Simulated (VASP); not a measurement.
OSZICAR of a VASP run on CsCl (CsCl type):

File OSZICAR:
```
       N       E                     dE             d eps       ncg     rms          rms(c)
DAV:   1     0.996329631078E+02    0.99633E+02   -0.68402E+03   480   0.114E+03
DAV:   2     0.398558621031E+01   -0.95647E+02   -0.87608E+02   716   0.190E+02
DAV:   3    -0.261928371872E+01   -0.66049E+01   -0.65792E+01   596   0.565E+01
DAV:   4    -0.268845204591E+01   -0.69168E-01   -0.69132E-01   572   0.684E+00
DAV:   5    -0.268942495312E+01   -0.97291E-03   -0.97285E-03   604   0.822E-01    0.223E+00
DAV:   6    -0.233588511351E+01    0.35354E+00   -0.61601E-01   544   0.450E+00    0.166E+00
DAV:   7    -0.229285958560E+01    0.43026E-01   -0.19180E-01   660   0.250E+00    0.970E-01
DAV:   8    -0.229273586891E+01    0.12372E-03   -0.14991E-02   568   0.976E-01    0.136E-01
DAV:   9    -0.229307997866E+01   -0.34411E-03   -0.30047E-03   628   0.366E-01    0.112E-01
DAV:  10    -0.229324599630E+01   -0.16602E-03   -0.29666E-04   560   0.151E-01    0.155E-02
DAV:  11    -0.229326181937E+01   -0.15823E-04   -0.25337E-05   624   0.413E-02    0.555E-03
DAV:  12    -0.229326238257E+01   -0.56320E-06   -0.85252E-06   560   0.190E-02
   1 F= -.22932624E+01 E0= -.22932624E+01  d E =-.229326E+01
       N       E                     dE             d eps       ncg     rms          rms(c)
DAV:   1    -0.231302028565E+01   -0.19758E-01   -0.34376E-01   480   0.403E+00    0.713E-01
DAV:   2    -0.229785316432E+01    0.15167E-01   -0.26879E-02   504   0.993E-01    0.240E-01
DAV:   3    -0.229512941055E+01    0.27238E-02   -0.74058E-03   488   0.529E-01    0.127E-01
DAV:   4    -0.229497052045E+01    0.15889E-03   -0.55616E-04   532   0.155E-01    0.325E-02
DAV:   5    -0.229497124583E+01   -0.72538E-06   -0.35479E-05   540   0.416E-02    0.181E-02
DAV:   6    -0.229497280650E+01   -0.15607E-05   -0.23470E-06   480   0.123E-02    0.514E-03
DAV:   7    -0.229497277327E+01    0.33225E-07   -0.47297E-07   284   0.445E-03
   2 F= -.22949728E+01 E0= -.22949728E+01  d E =-.171039E-02
       N       E                     dE             d eps       ncg     rms          rms(c)
DAV:   1    -0.230199990558E+01   -0.70271E-02   -0.12809E-01   480   0.246E+00    0.434E-01
DAV:   2    -0.229636028122E+01    0.56396E-02   -0.99378E-03   496   0.605E-01    0.147E-01
DAV:   3    -0.229534005178E+01    0.10202E-02   -0.27806E-03   488   0.325E-01    0.770E-02
DAV:   4    -0.229528510581E+01    0.54946E-04   -0.20469E-04   520   0.944E-02    0.197E-02
DAV:   5    -0.229528596596E+01   -0.86014E-06   -0.13212E-05   536   0.254E-02    0.111E-02
DAV:   6    -0.229528687892E+01   -0.91296E-06   -0.80569E-07   300   0.747E-03
   3 F= -.22952869E+01 E0= -.22952869E+01  d E =-.202450E-02
```

Q: Which electronic solver shows in the log?

A: It is blocked Davidson (ALGO = Normal, or the opening steps of other solvers). The INCAR had ALGO = Normal.

Q: Can the final energy be trusted as converged?

A: The run converged. It stopped with EDIFF = 1E-6, NELM = 100, NSW = 60 and EDIFFG = -0.01 after 3 ionic steps (optB86b-vdW, plane waves, VASP's PBE PAW potentials (set 64)). Energy and stress use the plane-wave basis of the starting cell.

The compound is CsCl in the CsCl type structure. This run relaxes it. Symmetry was kept, so distortions that lower it aren't found.
